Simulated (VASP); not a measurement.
# CsCl: screened Coulomb integrals of an active space by constrained RPA

CsCl, molecule in box, 2 atoms in the cell.

| Functional | Screened Coulomb integral, mean over all pairs of target states (eV) | Bare Coulomb integral, mean over all pairs (eV) | Time (s) |
|---|---|---|---|
| LDA | 4.66 | 9.03 | 22 |
| PBE | 4.54 | 9.03 | 29 |
| r2SCAN | 5.52 | 9.07 | 60 |
| PBE0 | 5.99 | 9.03 | 50 |
| HSE06 | 5.59 | 9.03 | 93 |

Limits: states of equal energy are mixed arbitrarily, so only means over all pairs are fixed, not single integrals; state 3 reaches far out, so the box's size bears on the integrals with it; the molecule sits in a small periodic box, and no larger one was tried.

## Input of the first row

INCAR.step1:
```
  ENCUT = 350
  PREC = Accurate
  ISMEAR = -1
  SIGMA = 0.02
  LASPH = True
  EDIFF = 1E-7
  GGA = CA
  ALGO = Normal
  NELM = 150
  LWAVE = True
  LCHARG = False
```

INCAR.step2, as INCAR.step1 but for:
```
- ALGO = Normal
- NELM = 150
+ ALGO = Exact
+ NELM = 1
+ NBANDS = 128
+ LOPTICS = True
```

INCAR.step3:
```
  ENCUT = 350
  PREC = Accurate
  ISMEAR = -1
  SIGMA = 0.02
  LASPH = True
  GGA = CA
  ALGO = CRPA
  NBANDS = 128
  ENCUTGW = 90
  PRECFOCK = Fast
  LOCALIZED_BASIS = BLOCH
  LWAVE = False
  LCHARG = False
  NCRPA_BANDS = 7 8 9
  NTARGET_STATES = 7 8 9
```

KPOINTS:
```
k-points
0
Gamma
  1 1 1
```

POSCAR:
```
CsCl
1.0
    5.0000000000      0.0000000000      0.0000000000
    0.0000000000      5.0000000000      0.0000000000
    0.0000000000      0.0000000000      7.9100000000
Cl Cs
1 1
Direct
    0.5000000000      0.5000000000      0.3162912800
    0.5000000000      0.5000000000      0.6837087200
```

Commands (each step's output is kept before the next begins):
```
cat potpaw_LDA.64/Cl_GW/POTCAR potpaw_LDA.64/Cs_sv_GW/POTCAR > POTCAR
cp INCAR.step1 INCAR
mpirun -np 4 vasp_std > vasp.out
cp INCAR.step2 INCAR
mpirun -np 4 vasp_std > vasp.out
cp INCAR.step3 INCAR
mpirun -np 4 vasp_std > vasp.out
```

Changes of the last row against the first:
```
(all steps)
- GGA = CA
+ GGA = PE
+ LHFCALC = True
+ HFSCREEN = 0.2
- cat potpaw_LDA.64/Cl_GW/POTCAR potpaw_LDA.64/Cs_sv_GW/POTCAR > POTCAR
+ cat potpaw_PBE.64/Cl_GW/POTCAR potpaw_PBE.64/Cs_sv_GW/POTCAR > POTCAR
```

VASP 6.6.1 took 22 s on 4 cores (Intel Xeon Platinum 8488C (Sapphire Rapids)), a shared host.
